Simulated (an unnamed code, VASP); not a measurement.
# TiCl2 (2H-TiCl2 monolayer) in two plane-wave programs

Aim: how closely do two programs agree when they are given the same cell, functional and k mesh? Of the first pair: The structure shown is the start of the unnamed-code relaxation below; VASP solves that cell, so the two are compared at the walk's first step.

Calculated with the unnamed code; plane waves, with VASP 6.6.1 beside it; PBE with D3(BJ).

## (1) The structure

The cell holds 3 atoms: 2 Cl and 1 Ti. Cell: a = 3.377 Å, b = 3.377 Å, c = 37.619 Å, α = 90.0°, β = 90.0°, γ = 120.0°. Vacuum lies along c.

## (2) the unnamed code: relaxation, PBE with D3(BJ)

The unnamed code runs on its default PAW (the set named soft_2) files.

The two programs are compared at the cell with which this relaxation starts, whose forces are those of its first step.

File input.yaml:

```yaml
crystal:
  lattice:
    - [3.37656, 0.0, 0.0]
    - [-1.68828, 2.9241867374, 0.0]
    - [0.0, 0.0, 37.6185624536]
  atoms:
    - { symbol: Cl, position: [0.3333333333, 0.6666666667, 0.4558919555] }
    - { symbol: Ti, position: [0.0, 0.0, 0.5] }
    - { symbol: Cl, position: [0.3333333333, 0.6666666667, 0.5441080445] }
  periodic: [true, true, false]
kpoints:
  mp_grid: { grid: [12, 12, 1] }
hamiltonian:
  xc: pbe
  dispersion: d3bj
scf:
  occupations: { method: fermi_dirac, width: 0.05 }
  convergence: { dr2_threshold: 1.0e-09 }
relax:
  f_tol: 0.004
  max_steps: 90
  cell: {}
output:
  write_potential: true
  write_density: true
  volumetric_format: npy
```

The run is started by

```sh
> dft run input.yaml --threads 2 --pin off --max-ram 3072MiB --backend cpu --events-out ev --progress --plain --runs-dir out
```

Numbers of over 12 decimals in the logs are rounded to 6 here.

Output:

```text
Warning: relax.cell: scf.convergence.dr2_threshold = 1e-9 eV is looser than the 1.69124510113e-10 eV advised for a relaxation that steers and ends on the stress (1e-10 eV for each atom of the cell: 3, times the square of relax.cell.stress_2d_tol = 0.05 N/m over 13.3 Å (the atoms' height at the walk's start and 5 Å past either face), 3.754e-2 GPa, over a crystal's default 0.05). What an SCF threshold leaves in a stress goes as its square root, and in the free energy as the threshold itself, and one threshold admits the most on a small cell: [figures from the program's tests cut] Set scf.convergence.dr2_threshold to 1.69124510113e-10 eV or tighter. [rest of the remark cut]
Engine: dft, aarch64-unknown-linux-gnu
Pseudopotentials: kind: paw
Pseudopotential: Cl, paw, valence charge 7, recommended cutoff 420 eV (normal), Cl.paw
Pseudopotential: Ti, paw, valence charge 12, recommended cutoff 420 eV (normal), Ti.paw
Functional definition: PBE
  parameter kappa = 0.804
  parameter beta = 0.066725
  exchange = pbe_x(kappa = kappa, mu = beta*pi^2/3)
  correlation = pbe_c(beta = beta)
Crystal: 3 atoms, lattice volume = 371.434 Å³
Basis set: ecut = 420 eV, 7301 PW (Γ), exchange–correlation on 48×48×512 points (8 copies of the dense FFT grid, shifted against one another)
Bands: 17, of which v1, the nominal top of the filled ones, is band 13 counted from 1 (12 counted from 0)
Symmetry: 12 space group operations
Space group: P-6m2 (ITA 187), of the structure as read, at distance tolerance 7.2e-5 Å
k-points: 19 of 144 (time reversal used)
Non-local potential: Cl, projectors of the file, l = 0: 2, l = 1: 2, l = 2: 2
Non-local potential: Ti, projectors of the file, l = 0: 3, l = 1: 2, l = 2: 3, l = 3: 1
PAW form: soft (Blöchl's): semilocal exchange-correlation on the pseudo side does not see the compensation charge
PAW one-centre angular grid: Cl, 110 points (default); XC on 64 Gauss nodes
PAW one-centre angular grid: Ti, 590 points (default); XC on 64 Gauss nodes
Initial density: superposition of atomic densities (neutral atoms: chi_scale 0, normalization atom), corrected by the library's trained network
Initial wavefunctions: pseudopotential atomic-orbital guess
Functional: x = pbe(κ = 0.804, μ = 0.219515), c = pbe(β = 0.066725)
SCF iter   1: F=—  HF=-4663.765261 eV  |F-HF|=—  |Δ(HF+E_count)|=         —  Δρ=1.76e-3  dr2=9.38e-3  ethr=1.77e-3  ⟨swp⟩=11.6  Hψ=2549  notcnv=0
preconditioner: auto → Resta (q_TF=auto, 1.751 Å⁻¹)  ε∞=1.9  [insulator: Δε(μ)=0.781 eV  Ē_g=8.479 eV  σ=0.050 eV  W_gap=1.00  n_scr=20 (ndim 8)  ℏωp=8.2 eV  f_vac=0.810  D(μ)=0.00/eV (n_scr^D=0)  ε∞_Penn≈1.9  vacuum switching on, ρ_ref=5.2e-3 e/Å³]
SCF iter   2: F=—  HF=-4663.767123 eV  |F-HF|=—  |Δ(HF+E_count)|=   1.86e-3  Δρ=9.69e-4  dr2=2.79e-3  ethr=3.61e-5  ⟨swp⟩=3.6  Hψ=946  notcnv=0
SCF iter   3: F=—  HF=-4663.768129 eV  |F-HF|=—  |Δ(HF+E_count)|=   1.01e-3  Δρ=6.08e-4  dr2=1.81e-3  ethr=1.07e-5  ⟨swp⟩=3.3  Hψ=732  notcnv=0
SCF iter   4: F=—  HF=-4663.768210 eV  |F-HF|=—  |Δ(HF+E_count)|=   8.13e-5  Δρ=1.64e-4  dr2=4.78e-5  ethr=6.96e-6  ⟨swp⟩=2.9  Hψ=504  notcnv=0
SCF iter   5: F=—  HF=-4663.768311 eV  |F-HF|=—  |Δ(HF+E_count)|=   1.01e-4  Δρ=3.18e-5  dr2=2.42e-6  ethr=1.84e-7  ⟨swp⟩=3.2  Hψ=682  notcnv=0
SCF iter   6: F=—  HF=-4663.768316 eV  |F-HF|=—  |Δ(HF+E_count)|=   4.45e-6  Δρ=8.16e-6  dr2=2.38e-7  ethr=9.29e-9  ⟨swp⟩=3.2  Hψ=649  notcnv=0
SCF iter   7: F=—  HF=-4663.768316 eV  |F-HF|=—  |Δ(HF+E_count)|=   1.99e-7  Δρ=1.45e-6  dr2=7.35e-9  ethr=9.14e-10  ⟨swp⟩=3.7  Hψ=705  notcnv=0
SCF iter   8: F=-4663.768316 eV  HF=-4663.768316 eV  |F-HF|=4.86e-9  |Δ(HF+E_count)|=   3.98e-8  Δρ=3.96e-7  dr2=4.00e-10  ethr=3.85e-12  ⟨swp⟩=11.9  Hψ=2525  notcnv=0
SCF 1 converged in 8 iterations: F = -4663.768316 eV  dr2 = 4.00e-10
  greatest PAW one-centre occupation: 0.999 electrons in one spin orbital (limit 2), on the Ti atom at site 1 (counted from 0), in its partial waves of l = 0
relax step   1: F+E_penalty+E_count = -4663.76831605 eV  Δ(F+E_penalty+E_count) = +0.000e0 eV  max|allowed force component| = 9.539e-1 eV/Å  Δτ_max = 0.0000 Å  P = -4.950 N/m  Ω = 371.434 Å³  fix = [c, alpha, beta]  reactions: c -0.000 N/m  (8 SCF iters, accepted)
[...]
relax step   3: F+E_penalty+E_count = -4663.97852539 eV  Δ(F+E_penalty+E_count) = -2.666e-2 eV  max|allowed force component| = 2.783e-2 eV/Å  Δτ_max = 0.0322 Å  P = +0.055 N/m  Ω = 341.629 Å³  energy of the carried Pulay correction = +1.951e-4 eV  fix = [c, alpha, beta]  reactions: c +0.000 N/m  (9 SCF iters, accepted)
[...]
relax step   4: F+E_penalty+E_count = -4663.97859543 eV  Δ(F+E_penalty+E_count) = -7.004e-5 eV  max|allowed force component| = 5.311e-3 eV/Å  Δτ_max = 0.0030 Å  P = -0.019 N/m  Ω = 341.757 Å³  energy of the carried Pulay correction = +1.942e-4 eV  fix = [c, alpha, beta]  reactions: c -0.000 N/m  (7 SCF iters, accepted)
[...]
relax step   5: F+E_penalty+E_count = -4663.97859897 eV  Δ(F+E_penalty+E_count) = -3.538e-6 eV  max|allowed force component| = 1.720e-3 eV/Å  Δτ_max = 0.0005 Å  P = +0.007 N/m  Ω = 341.663 Å³  energy of the carried Pulay correction = +1.949e-4 eV  fix = [c, alpha, beta]  reactions: c +0.000 N/m  (6 SCF iters, accepted)
[...]
relax step   6: F+E_penalty+E_count = -4663.97829977 eV  Δ(F+E_penalty+E_count) = +2.992e-4 eV  max|allowed force component| = 1.926e-3 eV/Å  Δτ_max = 0.0000 Å  P = +0.012 N/m  Ω = 341.663 Å³  fix = [c, alpha, beta]  reactions: c +0.000 N/m  stress off target by 1.19e-2 N/m on what of the cell is left free  SCF on the basis re-selected at this cell (its energy is not comparable with the rows above)  (5 SCF iters)
basis re-selected at this cell: Δ(F+E_penalty+E_count) = +2.992e-4 eV, ΔP = +0.005 N/m vs the last step (what re-selecting the basis moved, of the pressure what is left beyond the Pulay correction that the steps carried, after the strain that the cell walked since its last selection, with what the two solves' SCF thresholds leave and, on support functions, any second-order correction that the steps lacked; it is no m [...]
SCF converged after 5 iterations
Free energy (F): -4663.978300 eV
Harris-Foulkes:  -4663.978300 eV  (|F-HF|=5.60e-10)
Internal energy: -4663.978290 eV  (E = F + TS)
E sigma→0 (E₀):  -4663.978295 eV
Entropy (-TS):   -0.000010 eV (-0.003 meV/atom)
Fermi energy:    -3.797138 eV
--- Per-component energies (eV) ---
  E_band       = -561.825372
  E_kinetic    = 597.494572
  E_local      = -54878.901722  (includes V_loc(G=0)·N_el)
  E_nonlocal   = 65.776743
  E_hartree    = 27093.138444
  E_xc         = -312.847651
  E_vxc        = -367.667912  (∫ρ·V_xc dr)
  E_paw        = -2366.414255  (= ΣΔE_a)
  E_vpaw       = -164.804840  (= ΣTr[D̂ρ^β])
  E_aug_tail   = 0.000296  (compensation charges beyond the density's cutoff)
  E_ewald      = 25138.520856
  E_disp       = -0.745574  (pairwise vdW)
  E_smearing   = -0.000010  (= −TS)
  E_closure    = -0.000000  (closes the sum)
  Σ components = -4663.978300   (vs F -4663.978300, Δ=0.00e0)
--- Forces (eV/Å), atoms counted from 1 ---
  atom   1  Cl     0.00000000    -0.00000000    -0.00192644
  atom   2  Ti     0.00000000     0.00000000     0.00000000
  atom   3  Cl     0.00000000    -0.00000000     0.00192644
  max |Σ_I F_I| component: 3.04e-18 eV/Å
--- 2D stress c σ (N/m, compression-positive) ---
        0.011889       0.000000      -0.000000
       -0.000000       0.011889       0.000000
       -0.000000       0.000000       0.000000
  P = ½ c Tr σ = 0.0119 N/m
--- Band table (eV; the first three rows and the last of 19) ---
  k-point 0: bands = [... 9 lower, -8.2632, -7.8812, -7.8812, -4.4672, -3.1750, -3.1750, -2.8806, -2.8806]
  k-point 1: bands = [... 9 lower, -8.2716, -8.0992, -7.9782, -4.4880, -3.2240, -3.1519, -2.8899, -2.7915]
  k-point 2: bands = [... 9 lower, -8.5741, -8.2995, -8.2226, -4.6046, -3.2404, -3.0645, -2.8342, -2.5769]
  k-point 18: bands = [... 9 lower, -10.1570, -9.9282, -8.8467, -4.2076, -2.9163, -2.3919, -2.0772, -1.6335]
  the weakly bound empty levels are not read free of the cell's end (no_gap_told)
--- Relaxed structure (5 steps of the walk, 5 accepted, 1 SCFs on fresh bases) ---
  F+E_penalty+E_count = -4663.97829977 eV   max|allowed force component| = 1.926e-3 eV/Å   (the final SCF, on the basis selected at the relaxed cell)
  cell:  # Å, volume = 341.6632 Å³
    - [3.238416, -7.668514551778165e-18, 0]
    - [-1.619208, 2.804551, 0]
    - [0, 0, 37.6185624536]
  atoms:
    - { symbol: Cl, position: [0.333333, 0.666667, 0.457846] }
    - { symbol: Ti, position: [0, -2.8783559898885975e-17, 0.5] }
    - { symbol: Cl, position: [0.333333, 0.666667, 0.542154] }
```

Run time: 56 s. Hardware: 2 threads of Arm Neoverse N1, shared host; peak memory 0.55 GiB.

The column dr2 measures how far the density is from self-consistency, as an energy; F and HF (Harris–Foulkes) agree once it is small.

## (3) VASP: single point, PBE with D3(BJ), start cell, pair 1

The same cell, functional, mesh and smearing now go to VASP, with its own data sets.

Lines of VASP's logs that name or quote its potential files are left out.

File INCAR:

```
SYSTEM = TiCl2
PREC = Accurate
ENCUT = 400
EDIFF = 1E-06
NELM = 120
ISMEAR = -1
SIGMA = 0.05
LREAL = .FALSE.
ALGO = Normal
GGA = PE
IVDW = 12
NBANDS = 19
LASPH = .TRUE.
LORBIT = 11
LWAVE = .FALSE.
LCHARG = .FALSE.
ISIF = 2
LDIPOL = .TRUE.
IDIPOL = 3
DIPOL = 0.5 0.5 0.5
LVHAR = .TRUE.
GGA_COMPAT = .FALSE.
EFERMI = MIDGAP
NELMDL = -8
```

File POSCAR:

```
TiCl2
1.0
    3.3765600000      0.0000000000      0.0000000000
   -1.6882800000      2.9241870000      0.0000000000
    0.0000000000      0.0000000000     37.6185620000
Cl Ti
2 1
Direct
    0.3333333333      0.6666666667      0.4558919610
    0.3333333333      0.6666666667      0.5441080390
    0.0000000000      0.0000000000      0.5000000000
```

File KPOINTS:

```
Automatic mesh
0
Gamma
12 12 1
0 0 0
```

The projector-augmented-wave data sets are Cl and Ti_sv (PBE family, release 64).

The run is started by

```sh
> mpirun -np 1 vasp_std
```

Output:

```text
[banner, memory and clock lines left out]
running    1 mpi-ranks, on    1 nodes
 distrk:  each k-point on    1 cores,    1 groups
 distr:  one band on    1 cores,    1 groups

 POSCAR found type information on POSCAR ClTi
 POSCAR found :  2 types and       3 ions
 LDA part: xc-table for (Slater+PW92), standard interpolation
 POSCAR, INCAR and KPOINTS ok, starting setup
 FFT: planning ... GRIDC
 FFT: planning ... GRID_SOFT
 FFT: planning ... GRID
 WAVECAR not read
 entering main loop
       N       E                     dE             d eps       ncg     rms          rms(c)
DAV:   1     0.201253964186E+03    0.20125E+03   -0.10220E+04   890   0.839E+02
DAV:   2     0.158280165594E+02   -0.18543E+03   -0.18040E+03  1016   0.232E+02
DAV:   3    -0.162570601025E+02   -0.32085E+02   -0.31964E+02  1154   0.943E+01
DAV:   4    -0.175108057032E+02   -0.12537E+01   -0.12461E+01  1003   0.188E+01
DAV:   5    -0.175982939451E+02   -0.87488E-01   -0.87398E-01  1137   0.371E+00
DAV:   6    -0.175990955148E+02   -0.80157E-03   -0.80107E-03  1006   0.458E-01
DAV:   7    -0.175991178749E+02   -0.22360E-04   -0.22359E-04  1142   0.682E-02
DAV:   8    -0.175991181081E+02   -0.23313E-06   -0.23319E-06   979   0.628E-03    0.102E+01
DAV:   9    -0.160426997636E+02    0.15564E+01   -0.92431E+00   903   0.276E+01    0.436E+00
DAV:  10    -0.159424678028E+02    0.10023E+00   -0.12180E+00   840   0.102E+01    0.251E+00
DAV:  11    -0.159298309191E+02    0.12637E-01   -0.23140E-01   892   0.389E+00    0.568E-01
DAV:  12    -0.159255675659E+02    0.42634E-02   -0.20437E-02   860   0.145E+00    0.393E-01
DAV:  13    -0.159249288170E+02    0.63875E-03   -0.24078E-03   958   0.360E-01    0.214E-01
DAV:  14    -0.159244793189E+02    0.44950E-03   -0.15971E-03  1057   0.340E-01    0.460E-02
[...]
DAV:  19    -0.159247236829E+02   -0.11535E-03   -0.66050E-06   881   0.141E-02    0.734E-03
DAV:  20    -0.159247626637E+02   -0.38981E-04   -0.23864E-06   834   0.550E-03    0.931E-03
DAV:  21    -0.159247972074E+02   -0.34544E-04   -0.87037E-07   747   0.372E-03    0.903E-04
DAV:  22    -0.159248230042E+02   -0.25797E-04   -0.93635E-07   745   0.416E-03    0.967E-04
DAV:  23    -0.159248329359E+02   -0.99317E-05   -0.19151E-07   641   0.194E-03    0.577E-04
DAV:  24    -0.159248390101E+02   -0.60742E-05   -0.19834E-07   646   0.146E-03    0.301E-04
DAV:  25    -0.159248419460E+02   -0.29359E-05   -0.89799E-08   587   0.966E-04    0.340E-04
DAV:  26    -0.159248429236E+02   -0.97755E-06   -0.20568E-08   505   0.595E-04
   1 F= -.16596755E+02 E0= -.16596730E+02  d E =-.497123E-04
```

(Continued in part 2 of 2.)

[Lines on the potential files, build, host, timing and source positions are cut from VASP's logs without a mark.]

[Logs are printed without paths, hosts, clocks, repeated set-up lines and the standing remarks that a program may print on its own settings, such as how far it seeks lower states.]

[Hosts, paths, dates, database ids (printed as entryN), source tags and the programs' standing remarks are cut or masked in the printed files.]

[VASP runs that did not converge can be left out without a line of their own.]
